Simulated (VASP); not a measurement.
SrO (relaxed from the CsCl type structure, space group Pm-3m): computed properties

Level of theory: PBE GGA, VASP's PBE PAW potentials (set 64) (plane waves; VASP).

For SrO, the space group comes out as Pm-3m (221) and the cell is a = b = c = 3.1406 Å, α = β = γ = 90.00°. The volume per atom is 15.49 Å³/atom and the band gap (over mesh and band path) is 2.75 eV. The smallest direct gap (over mesh and band path) comes out as 2.84 eV and the band-edge character comes out as indirect, M to Γ. The density is 5.55 g/cm³.

Space group Pm-3m (No. 221); a = 3.141 Å, b = 3.141 Å, c = 3.141 Å, α = 90.00°, β = 90.00°, γ = 90.00°

| atom | site | symmetry | x | y | z |
|---|---|---|---|---|---|
| Sr | 1a | m-3m | 0.0000 | 0.0000 | 0.0000 |
| O | 1b | m-3m | 0.5000 | 0.5000 | 0.5000 |

The structure was generated: SrO was put into the CsCl type type (Pm-3m), which need not be its known phase. It was relaxed first, which changed the volume by -21 %. Symmetry was kept, so distortions that lower it aren't found.
